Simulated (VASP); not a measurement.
A convergence study with VASP on Pt (fcc): one setting is varied, all else stays as given below, so the limit is that of these other settings. The cell's lengths are 1 % over those of the tabulated start, so it is off equilibrium.

```
CELL_PARAMETERS angstrom
      0.00000     1.97960     1.97960
      1.97960     0.00000     1.97960
      1.97960     1.97960     0.00000
ATOMIC_POSITIONS crystal
  Pt 0.00000 0.00000 0.00000
```

Level of theory: PBEsol GGA, VASP's PBE PAW potentials (set 64) (plane waves; VASP 6.6.1). The tightest run used: 1000 eV cut-off, 18×18×18 Γ-centred mesh, first-order Methfessel-Paxton smearing of 0.10 eV, potentials Pt.

| setting | E (eV/atom) | pressure (GPa) | plane waves |
|---|---|---|---|
| ENCUT = 150 | -6.6280 | -223.33 | 72 |
| ENCUT = 200 | -6.8666 | -36.92 | 113 |
| ENCUT = 250 | -6.9562 | -9.33 | 150 |
| ENCUT = 300 | -6.9527 | -9.43 | 193 |
| ENCUT = 350 | -6.9461 | -9.39 | 259 |

Problem. These are the cheaper rows. Estimate the results at ENCUT = 1000, and how far the last row shown lies from them.

Solution. 
```json
[
 {"quantity": "E (eV/atom)", "tightest run": "-6.9456", "last row shown is off by": "-0.0004"},
 {"quantity": "pressure (GPa)", "tightest run": "-8.70", "last row shown is off by": "-0.69"}
]
```

The compound is Pt in the fcc structure. The cell was not relaxed at this level.
